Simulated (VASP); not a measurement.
Method: PBE GGA, VASP's PBE PAW potentials (set 64) (plane waves; VASP).

Gaps are without spin-orbit coupling.

Question: Order these relaxed crystals by band gap, smallest first: FeS2, Pa-3 (205); Be2C, Fm-3m (225); SiC, 2H (wurtzite) polytype, P6_3mc (186); BaTe, Fm-3m (225).

Answer: FeS2, Pa-3 (205) (0.45 eV), Be2C, Fm-3m (225) (1.16 eV), BaTe, Fm-3m (225) (1.60 eV), 2H-SiC, P6_3mc (186) (2.30 eV)
